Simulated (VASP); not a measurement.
Computed with PW91 GGA, VASP's PBE PAW potentials (set 64) (plane waves; VASP 6.6.1).

Input for VASP

KPOINTS:
```
k-points along high-symmetry lines
15
Line-mode
Reciprocal
  0.000000   0.000000   0.000000 ! GAMMA
  0.500000  -0.500000   0.500000 ! H

  0.500000  -0.500000   0.500000 ! H
  0.000000  -0.000000   0.500000 ! N

  0.000000  -0.000000   0.500000 ! N
  0.000000   0.000000   0.000000 ! GAMMA

  0.000000   0.000000   0.000000 ! GAMMA
  0.250000   0.250000   0.250000 ! P

  0.250000   0.250000   0.250000 ! P
  0.500000  -0.500000   0.500000 ! H

  0.250000   0.250000   0.250000 ! P
  0.000000  -0.000000   0.500000 ! N
```

**POSCAR**
```
Na
1
   -2.0968471763     2.0968471763     2.0968471763
    2.0968471763    -2.0968471763     2.0968471763
    2.0968471763     2.0968471763    -2.0968471763
Na
1
Direct
  0.0000000000   0.0000000000   0.0000000000
```

**INCAR**
```
! general
SYSTEM=Na
PREC  =Accurate
ENCUT =520
LREAL =.FALSE.
LASPH =.TRUE.
ICHARG=11

! electronic loop
EDIFF =1E-7
NELM  =100
ALGO  =Normal

! smearing
ISMEAR=0
SIGMA =0.05

! functional
GGA   =91

! output
LWAVE =.FALSE.
LCHARG=.FALSE.
LORBIT=11
```

POTCAR, in this order: Na_pv (PBE.64 set). Program: vasp_std. Read from the step before: CHGCAR.

Output of the run:

OSZICAR:
```
       N       E                     dE             d eps       ncg     rms          rms(c)
DAV:   1     0.206596018281E+02    0.20660E+02   -0.39540E+03  1267   0.831E+02
DAV:   2    -0.101533381844E+01   -0.21675E+02   -0.21654E+02  1323   0.140E+02
DAV:   3    -0.142688346175E+01   -0.41155E+00   -0.41155E+00  1701   0.274E+01
DAV:   4    -0.142962942204E+01   -0.27460E-02   -0.27460E-02  1547   0.193E+00
DAV:   5    -0.142967833270E+01   -0.48911E-04   -0.48911E-04  1582   0.226E-01
DAV:   6    -0.142967977568E+01   -0.14430E-05   -0.14429E-05  1596   0.338E-02
DAV:   7    -0.142967981570E+01   -0.40015E-07   -0.40073E-07  1533   0.514E-03
   1 F= -.14296798E+01 E0= -.14293472E+01  d E =-.665318E-03
```

**OUTCAR**
```
 val. band max:        1.2573608291   @ k =   0.0714   0.0714   0.4286

 cond. band min:       1.2776036373   @ k =   0.1071  -0.1071   0.5000



 k-point     1 :       0.0000    0.0000    0.0000
  band No.  band energies     occupation
      1     -24.6660      2.00000
      2     -24.6660      2.00000
      3     -24.6660      2.00000
      4      -2.9446      2.00000
      5      12.1220      0.00000
      6      12.1220      0.00000
      7      12.1221      0.00000

 k-point     2 :       0.0357   -0.0357    0.0357
  band No.  band energies     occupation
      1     -24.6666      2.00000
      2     -24.6663      2.00000
      3     -24.6663      2.00000
      4      -2.8995      2.00000
      5      11.6041      0.00000
      6      11.6042      0.00000
      7      12.1658      0.00000

 k-point     3 :       0.0714   -0.0714    0.0714
  band No.  band energies     occupation
      1     -24.6683      2.00000
      2     -24.6672      2.00000
      3     -24.6672      2.00000
      4      -2.7643      2.00000
      5      10.7381      0.00000
      6      10.7381      0.00000
      7      11.1182      0.00000

 k-point     4 :       0.1071   -0.1071    0.1071
  band No.  band energies     occupation
      1     -24.6710      2.00000
      2     -24.6687      2.00000
      3     -24.6687      2.00000
      4      -2.5399      2.00000
      5       9.8765      0.00000
      6       9.8765      0.00000
      7      10.1242      0.00000

 k-point     5 :       0.1429   -0.1429    0.1429
  band No.  band energies     occupation
      1     -24.6742      2.00000
      2     -24.6706      2.00000
      3     -24.6706      2.00000
      4      -2.2274      2.00000
      5       9.0744      0.00000
      6       9.0744      0.00000
      7       9.2142      0.00000

 k-point     6 :       0.1786   -0.1786    0.1786
  band No.  band energies     occupation
      1     -24.6778      2.00000
      2     -24.6730      2.00000
...
```

The density is held fixed in this step, so its total energy and stress have no physical meaning. Sodium is a metal: the "val. band max" and "cond. band min" are only sampled levels in a half-filled band, and the spacing between them is not a band gap. Nor do they mark sodium's true Fermi level: the occupations here come from filling the k-points of the path alone, which don't sample the Brillouin zone evenly. The Fermi level has to be taken from the self-consistent run on a uniform mesh.

The compound is Na in the bcc structure. It was relaxed first.
